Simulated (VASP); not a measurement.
# Si3P2Au3 in VASP: notebook

The runs below take Si3P2Au3 through single point, with PBE.

Program: VASP 6.6.1. These are calculated values, not measurements. Logs are shortened: lines on timing, memory, paths and dates and some standing lists are left out, and cuts for length are marked.

## Step 1: The cell of the first run

The cell holds a disordered packing, 16 atoms: a = 6.597 Å, b = 6.450 Å, c = 6.270 Å, α = 89.24°, β = 90.72°, γ = 88.74°.

## Step 2: Single point, PBE

File INCAR:

```
SYSTEM = Si3P2Au3
PREC = Accurate
ENCUT = 400
EDIFF = 1E-6
ISMEAR = -1
SIGMA = 0.0672
LREAL = .FALSE.
LASPH = .TRUE.
NELM = 120
ALGO = Normal
ISIF = 2
LWAVE = .FALSE.
LCHARG = .FALSE.
GGA = PE
ISYM = 0
NBANDS = 69
GGA_COMPAT = .FALSE.
```

File KPOINTS:

```
Automatic mesh
0
Gamma
  1 1 1
  0.25 0.25 0.25
```

File POSCAR:

```
Si3P2Au3
1.0
    6.5961230000      0.0721060000     -0.0405740000
    0.0721060000      6.4495460000      0.0426070000
   -0.0405740000      0.0426070000      6.2700080000
Si Au P
6 6 4
Direct
    0.0649257683      0.0177547023      0.2302601246
    0.3409262987      0.2488099375      0.2830997502
    0.0703875687      0.6497961675      0.8569099178
    0.7599074128      0.8842169738      0.8258518411
    0.9008147630      0.5712975903      0.5704875308
    0.9223084436      0.2285543088      0.6676954366
    0.3106698819      0.8349597789      0.4776054494
    0.4953954509     -0.0535727784      0.1011832442
    0.7315821200      0.0168022155      0.4371318698
    0.5994438217      0.5640241637      0.2961183552
    0.8007765794      0.2654139259      0.0448254959
    0.1039350124      0.5700272860      0.2257483414
    0.4636336161      0.4083486647      0.9773684434
    0.5700422328      0.5904053122      0.6964422525
    0.3800958836      0.2681546507      0.6636949658
    0.1710689979      1.0041250619      0.7789124347
```

Potentials or basis: VASP PAW PBE potentials, release 64 (Si, Au, P).

On the command line:

```sh
> cat potpaw_PBE.64/Si/POTCAR potpaw_PBE.64/Au/POTCAR potpaw_PBE.64/P/POTCAR > POTCAR
> mpirun -np 1 vasp_std > vasp.out
```

OUTCAR:

```text
SYSTEM = Si3P2Au3
   PREC = Accurate
   ENCUT = 400
   EDIFF = 1E-6
   ISMEAR = -1
   LREAL = .FALSE.
   LASPH = .TRUE.
   NELM = 120
   ISIF = 2
   GGA = PE
   ISYM = 0

 ion  position               nearest neighbor table
   1  0.065  0.018  0.230-   2 2.40   7 2.50   9 2.57  11 2.59  12 2.89  16 2.93   8 2.99
   2  0.341  0.249  0.283-  13 2.33   1 2.40  15 2.40   8 2.48  12 2.59  10 2.68   7 2.93   9 3.09

   3  0.070  0.650  0.857-   5 2.18  12 2.37  16 2.44   4 2.52   7 3.11  11 3.30
   4  0.760  0.884  0.826-  14 2.44   8 2.50   3 2.52   9 2.58   6 2.67   5 2.75  11 2.85  16 2.85

   5  0.901  0.571  0.570-   3 2.18   6 2.29  14 2.33  12 2.56  10 2.61   4 2.75   9 3.16   7 3.28

   6  0.922  0.229  0.668-  16 2.26   5 2.29   9 2.37  11 2.52   4 2.67  15 3.04
   7  0.311  0.835  0.478-  16 2.38   1 2.50  14 2.66  12 2.72   8 2.76  10 2.82   2 2.93   9 3.05
                            15 3.08   3 3.11   5 3.28
   8  0.495  0.946  0.101-   2 2.48   4 2.50   9 2.65   7 2.76  10 2.81  11 2.93  16 2.94   1 2.99
                            13 3.07
   9  0.732  0.017  0.437-   6 2.37   1 2.57   4 2.58   8 2.65  11 2.96   7 3.05   2 3.09   5 3.16
                            15 3.16  10 3.20
  10  0.599  0.564  0.296-  13 2.42  14 2.53   5 2.61   2 2.68   8 2.81   7 2.82  11 2.82   9 3.20
                            12 3.29  12 3.36
  11  0.801  0.265  0.045-  13 2.42   6 2.52   1 2.59  10 2.82   4 2.85   8 2.93   9 2.96  12 3.05
                             3 3.30
  12  0.104  0.570  0.226-   3 2.37   5 2.56   2 2.59   7 2.72   1 2.89  13 3.03  11 3.05  10 3.29
                            10 3.36
  13  0.464  0.408  0.977-  14 2.23  15 2.24   2 2.33  11 2.42  10 2.42  12 3.03   8 3.07
  14  0.570  0.590  0.696-  13 2.23   5 2.33   4 2.44  15 2.46  10 2.53   7 2.66
  15  0.380  0.268  0.664-  13 2.24  16 2.33   2 2.40  14 2.46   6 3.04   7 3.08   9 3.16
  16  0.171  0.004  0.779-   6 2.26  15 2.33   7 2.38   3 2.44   4 2.85   1 2.93   8 2.94

IMPORTANT INFORMATION: All symmetrisations will be switched off!
NOSYMM: (Re-)initialisation of all symmetry stuff for point group C_1.

----------------------------------------------------------------------------------------

                                     Primitive cell

  volume of cell :     266.6832

  direct lattice vectors                    reciprocal lattice vectors
     6.596123000  0.072106000 -0.040574000     0.151628917 -0.001701772  0.000992774
     0.072106000  6.449546000  0.042607000    -0.001701772  0.155075733 -0.001064809
    -0.040574000  0.042607000  6.270008000     0.000992774 -0.001064809  0.159503090

  length of vectors
     6.596641885  6.450089785  6.270284039     0.151641716  0.155088726  0.159509733

  position of ions in fractional coordinates (direct lattice)
     0.064925768  0.017754702  0.230260125
     0.340926299  0.248809937  0.283099750
     0.070387569  0.649796167  0.856909918
     0.759907413  0.884216974  0.825851841
     0.900814763  0.571297590  0.570487531
     0.922308444  0.228554309  0.667695437
     0.310669882  0.834959779  0.477605449
     0.495395451  0.946427222  0.101183244
     0.731582120  0.016802216  0.437131870
     0.599443822  0.564024164  0.296118355
     0.800776579  0.265413926  0.044825496
     0.103935012  0.570027286  0.225748341
     0.463633616  0.408348665  0.977368443
     0.570042233  0.590405312  0.696442252
     0.380095884  0.268154651  0.663694966
     0.171068998  0.004125062  0.778912435

  ion indices of the primitive-cell ions
   primitive index   ion index
                 1           1
                 2           2
                 3           3
                 4           4
                 5           5
                 6           6
                 7           7
                 8           8
                 9           9
                10          10
                11          11
                12          12
                13          13
                14          14
                15          15
                16          16

----------------------------------------------------------------------------------------

 KPOINTS: Automatic mesh

Automatic generation of k-mesh.
 Grid dimensions read from file:
 generate k-points for:    1    1    1

 Generating k-lattice:

  Cartesian coordinates                     Fractional coordinates (reciprocal lattice)
     0.151628917 -0.001701772  0.000992774     1.000000000  0.000000000 -0.000000000
    -0.001701772  0.155075733 -0.001064809     0.000000000  1.000000000  0.000000000
     0.000992774 -0.001064809  0.159503090     0.000000000 -0.000000000  1.000000000

  Length of vectors
     0.151641716  0.155088726  0.159509733

  Shift w.r.t. Gamma in fractional coordinates (k-lattice)
     0.250000000  0.250000000  0.250000000

 Subroutine IBZKPT returns following result:
 ===========================================

 Found      1 irreducible k-points:

 Following reciprocal coordinates:
            Coordinates               Weight
  0.250000  0.250000  0.250000      2.000000
   k-points           NKPTS =      1   k-points in BZ     NKDIM =      1   number of bands    NBANDS=     69
   number of dos      NEDOS =    301   number of ions     NIONS =     16
   total plane-waves  NPLWV =  84672
   dimension x,y,z NGX =    48 NGY =   42 NGZ =   42
   dimension x,y,z NGXF=    96 NGYF=   84 NGZF=   84
   ions per type =               6   6   4
   NGX,Y,Z   is equivalent  to a cutoff of  12.10, 10.83, 11.14 a.u.
   NGXF,Y,Z  is equivalent  to a cutoff of  24.19, 21.65, 22.27 a.u.
 SYSTEM =  Si3P2Au3
   PREC   = accura    normal or accurate (medium, high low for compatibility)
   ISTART =      0    job   : 0-new  1-cont  2-samecut
   ICHARG =      2    charge: 1-file 2-atom 10-const
   ISPIN  =      1    spin polarized calculation?
   LNONCOLLINEAR =      F non collinear calculations
   LSORBIT =      F    spin-orbit coupling
   LASPH  =      T    aspherical Exc in radial PAW
   ENCUT  =  400.0 eV  29.40 Ry    5.42 a.u.  10.76 10.52 10.23*2*pi/ulx,y,z
   NELM   =    120;   NELMIN=  2; NELMDL= -5     # of ELM steps
   EDIFF  = 0.1E-05   stopping-criterion for ELM
   LREAL  =      F    real-space projection
   EDIFFG = 0.1E-04   stopping-criterion for IOM
   NSW    =      0    number of steps for IOM
   IBRION =     -1    ionic relax: 0-MD 1-quasi-New 2-CG
   NFREE  =      0    steps in history (QN), initial steepest desc. (CG)
   ISIF   =      2    stress and relaxation
   ISYM   =      0    0-nonsym 1-usesym 2-fastsym
   POTIM  = 0.5000    time-step for ionic-motion
   TEBEG  =    0.0;   TEEND  =   0.0 temperature during run
   PSTRESS=    0.0 pullay stress
   NELECT =     110.0000    total number of electrons
   NUPDOWN=      -1.0000    fix difference up-down
   EMIN   =  10.00;   EMAX   =-10.00  energy-range for DOS
   EFERMI =   0.00;   METHOD = LEGACY
   ISMEAR =    -1;   SIGMA  =   0.07  broadening in eV -4-tet -1-fermi 0-gaus
   EFERMI_NEDOS =   21; number of points for ismear=-14 and -15
   IALGO  =     38    algorithm
   IMIX   =      4    mixing-type and parameters
     AMIX     =   0.40;   BMIX     =  1.00
     AMIX_MAG =   1.60;   BMIX_MAG =  1.00
  volume/ion in A,a.u.               =      16.67       112.48
  Fermi-wavevector in a.u.,A,eV,Ry     =   1.218635  2.302887 20.205638  1.485072
  Thomas-Fermi vector in A             =   2.353915
   LORBIT       =      0    0 simple, 1 ext, 2 COOP (PROOUT), +10 PAW based schemes
   GGA     = PE    functional components
   LHFCALC =     F    Hartree Fock is set to
   AEXX    =    0.0000 exact exchange contribution
   IVDW    =     0    specifies the selected vdW correction
   LEPSILON=     F    determine dielectric tensor
   LRPA    =     F    only Hartree local field effects (RPA)
 non-spin polarized calculation
  energy-cutoff  :      400.00
  volume of cell :      266.68
 maximum number of plane-waves:      4843
 NGX is ok and might be reduce to    42
   NGX = 21   NGY = 21   NGZ = 21

 number of electron     110.0000008 magnetization

 Free energy of the ion-electron system (eV)
  ---------------------------------------------------
  ext. energy  EPLUGINS =         0.00000000
  ---------------------------------------------------
  free energy    TOTEN  =       -70.53579632 eV

  energy without entropy =      -70.53448024  energy(sigma->0) =      -70.53513828

 E-fermi :   8.7839     XC(G=0): -11.3376

 val. band max:        8.2825944110   @ k =   0.2500   0.2500   0.2500
 cond. band min:       9.2849949841   @ k =   0.2500   0.2500   0.2500
 fundamental gap:      1.0024005731
 Fermi energy:         8.7838561119

 k-point     1 :       0.2500    0.2500    0.2500
  band No.  band energies     occupation
      1      -5.4378      2.00000
      2      -4.2359      2.00000
      3      -3.0222      2.00000
      4      -2.0350      2.00000
      5      -1.5456      2.00000
      6      -1.0320      2.00000
      7      -0.5847      2.00000
      8       0.4567      2.00000
      9       0.6919      2.00000
     10       1.2291      2.00000
     11       1.4725      2.00000
     12       1.7586      2.00000
     13       2.0588      2.00000
     14       2.2081      2.00000
     15       2.3876      2.00000
     16       2.5126      2.00000
     17       2.6188      2.00000
     18       2.7552      2.00000
     19       2.8334      2.00000
     20       2.8919      2.00000
     21       2.9733      2.00000
     22       3.1474      2.00000
     23       3.2330      2.00000
     24       3.3619      2.00000
     25       3.4540      2.00000
     26       3.5519      2.00000
     27       3.6058      2.00000
     28       3.7212      2.00000
     29       3.7966      2.00000
     30       3.9018      2.00000
     31       4.1104      2.00000
     32       4.2054      2.00000
     33       4.3097      2.00000
     34       4.4727      2.00000
     35       4.5114      2.00000
     36       4.6896      2.00000
     37       4.7782      2.00000
     38       4.8435      2.00000
     39       4.9209      2.00000
     40       5.0684      2.00000
     41       5.1487      2.00000
     42       5.2961      2.00000
     43       5.4846      2.00000
     44       5.7393      2.00000
     45       5.8877      2.00000
     46       6.0095      2.00000
     47       6.2143      2.00000
     48       6.6521      2.00000
     49       6.9400      2.00000
     50       7.1172      2.00000
     51       7.2385      2.00000
     52       7.5033      2.00000
     53       7.7645      2.00000
     54       7.8920      2.00000
     55       8.2826      1.99885
     56       9.2850      0.00115
     57       9.7258      0.00000
     58       9.8568      0.00000
     59      10.2028      0.00000
     60      10.4845      0.00000
     61      10.8157      0.00000
     62      11.1974      0.00000
     63      11.8138      0.00000
     64      11.9612      0.00000
     65      12.0458      0.00000
     66      12.3236      0.00000
     67      12.5207      0.00000
 [bands above 67 left out]

------------------------ aborting loop because EDIFF is reached ----------------------------------------

  FORCE on cell =-STRESS in cart. coord.  units (eV):
  Direction    XX          YY          ZZ          XY          YZ          ZX
  --------------------------------------------------------------------------------------
  -------------------------------------------------------------------------------------
  Total       10.0565915     13.3531893     24.7751824      5.2040831     -4.5739209     -3.9075569
  in kB       60.4179076     80.2231808    148.8441373     31.2650477    -27.4791647    -23.4757883
  external PRESSURE =      96.4950752 kB  Pullay stress =       0.0000000 kB

 VOLUME and BASIS-vectors are now :
 -----------------------------------------------------------------------------
  energy-cutoff  :      400.00
  volume of cell :      266.68
      direct lattice vectors                 reciprocal lattice vectors
     6.596123000  0.072106000 -0.040574000     0.151628917 -0.001701772  0.000992774
     0.072106000  6.449546000  0.042607000    -0.001701772  0.155075733 -0.001064809
    -0.040574000  0.042607000  6.270008000     0.000992774 -0.001064809  0.159503090

 POSITION                                       TOTAL-FORCE (eV/Angst)
 -----------------------------------------------------------------------------------
      0.42020      0.12900      1.44185        -0.427534     -0.299941     -0.080714
      2.25525      1.64136      1.77181        -0.084451      0.121164      1.031492
      0.47637      4.23248      5.39766         1.108475      1.281765      1.664061
      5.04269      5.79278      5.18494        -0.000573      0.379284     -0.144432
      5.95993      3.77387      3.56475        -0.819419     -0.313250     -2.305182
      6.07305      1.56902      4.15877         0.219610     -1.048463      1.305156
      2.09004      5.42786      3.01756         0.525158      0.092626      0.867575
      3.33183      6.14406      0.65464        -0.327246     -0.163756     -1.186704
      4.80908      0.17974      2.71185         0.262977     -0.156596      0.599991
      3.98266      3.69354      1.85637         0.776051      0.273280      0.121111
      5.29934      1.77145      0.25987         1.060707     -0.472439     -0.324987
      0.71751      3.69353      1.43551        -1.185754     -0.465295      0.136881
      3.04797      2.70874      6.12670        -0.269504     -0.178174     -1.166320
      3.77438      3.87862      4.36873        -0.519736      0.471595     -0.596777
      2.49957      1.78516      4.15738        -0.578790      0.514617     -0.154026
      1.09709      0.07213      4.87702         0.260032     -0.036418      0.232877
 -----------------------------------------------------------------------------------
    total drift:                                0.000337     -0.000454      0.000404

  FREE ENERGIE OF THE ION-ELECTRON SYSTEM (eV)
  ---------------------------------------------------
  free  energy   TOTEN  =       -70.5357963183 eV

  energy  without entropy=      -70.5344802398  energy(sigma->0) =      -70.53513828
```

Wall time 43 s (1 thread of Intel Xeon Platinum 8488C (Sapphire Rapids), shared host); peak memory 0.26 GiB.

Results:

```
Free energy   : -70.5358 eV
Pressure      : 9.6 GPa
Largest force : 2.466 eV/Å
```

Forces in eV/Å, atoms in the order of the input:
```
Si  -0.428 -0.300 -0.081
Si  -0.084  0.121  1.031
Si   1.108  1.282  1.664
Si  -0.001  0.379 -0.144
Si  -0.819 -0.313 -2.305
Si   0.220 -1.048  1.305
Au   0.525  0.093  0.868
Au  -0.327 -0.164 -1.187
Au   0.263 -0.157  0.600
Au   0.776  0.273  0.121
Au   1.061 -0.472 -0.325
Au  -1.186 -0.465  0.137
P   -0.270 -0.178 -1.166
P   -0.520  0.472 -0.597
P   -0.579  0.515 -0.154
P    0.260 -0.036  0.233
```

Levels at points of the mesh, in eV from the Fermi level:
```tsv
k point	band 51	band 52	band 53	band 54	band 55	band 56	band 57	band 58	band 59	band 60
(0.25, 0.25, 0.25)	-1.55	-1.28	-1.02	-0.89	-0.50	0.50	0.94	1.07	1.42	1.70
```

Caveat: the k points lie up to 1.00 Å⁻¹ apart; the atoms stand as in a frame of molecular dynamics; spin-orbit coupling is left out, which moves the levels of the heavy elements.

## Step 3: Single point, PBE

Edit INCAR of step 2 so:

```diff
@@ -5,3 +5,3 @@
 ISMEAR = -1
-SIGMA = 0.0672
+SIGMA = 0.05
 LREAL = .FALSE.
@@ -14,4 +14,4 @@
 GGA = PE
+NBANDS = 69
 ISYM = 0
-NBANDS = 69
 GGA_COMPAT = .FALSE.
```

KPOINTS is that of step 2.

File POSCAR:

```
Si3P2Au3
1.0
    6.5961230000      0.0721060000     -0.0405740000
    0.0721060000      6.4495460000      0.0426070000
   -0.0405740000      0.0426070000      6.2700080000
Si Au P
6 6 4
Direct
    0.0445105214      0.0039540148      0.2424701055
    0.3286202567      0.2747190492      0.2817697336
    0.0700784582      0.7023161593      0.8584398583
    0.7534159375      0.9049889330      0.8244522550
    0.9137169277      0.5424735519      0.5506935525
    0.9405407154      0.2089796263      0.6934226406
    0.3068223699      0.8302422008      0.4975239077
    0.4885886194      0.9508019467      0.0869560575
    0.7363564807      0.0099271932      0.4361346843
    0.6112147317      0.5536298945      0.2703846498
    0.8124915941      0.2770460826      0.0446881298
    0.0882830302      0.5603470812      0.2139082259
    0.4618646996      0.4327842686      0.9395107724
    0.5740914845      0.6065901146      0.6718546775
    0.3278017804      0.3118266921      0.6441178751
    0.2066931926      0.0360877599      0.7917598795
```

Potentials or basis: VASP PAW PBE potentials, release 64 (Si, Au, P).

On the command line:

```sh
> cat potpaw_PBE.64/Si/POTCAR potpaw_PBE.64/Au/POTCAR potpaw_PBE.64/P/POTCAR > POTCAR
> mpirun -np 1 vasp_std > vasp.out
```

It took 38 s on 1 thread of Intel Xeon Platinum 8488C (Sapphire Rapids), shared host; peak memory 0.26 GiB.

The run converged. Its results:

```yaml
Free_energy: -71.1404 eV
Pressure: 9.2 GPa
Largest_force: 1.465 eV/Å
```

Forces on the atoms (eV/Å):
```
Si   0.903 -0.011 -0.177
Si   0.313 -1.213 -0.509
Si  -0.261 -0.039 -0.094
Si  -0.304 -0.307  0.273
Si  -0.358  0.112  0.360
Si  -1.118  0.153 -0.306
Au   0.525  0.236 -0.773
Au  -0.409  0.513  0.314
Au  -0.344  0.183  0.221
Au   0.065  1.085  0.982
Au   0.081 -0.971 -0.395
Au  -0.541  0.592 -0.091
P   -0.262 -0.325 -0.042
P    0.500  0.712 -0.276
P    0.759  0.455  0.075
P    0.450 -1.173  0.439
```

Stress tensor (GPa, compression positive):
```
 6.48  0.78 -7.04
 0.78  6.71 -2.96
-7.04 -2.96 14.35
```

Levels at points of the mesh, in eV from the Fermi level:
| k point | band 53 | band 54 | band 55 | band 56 | band 57 | band 58 |
| --- | --- | --- | --- | --- | --- | --- |
| (0.25, 0.25, 0.25) | -1.29 | -0.95 | -0.33 | 0.33 | 0.87 | 1.01 |

Caveat: the k points lie up to 1.00 Å⁻¹ apart; the atoms stand as in a frame of molecular dynamics; spin-orbit coupling is left out, which moves the levels of the heavy elements.
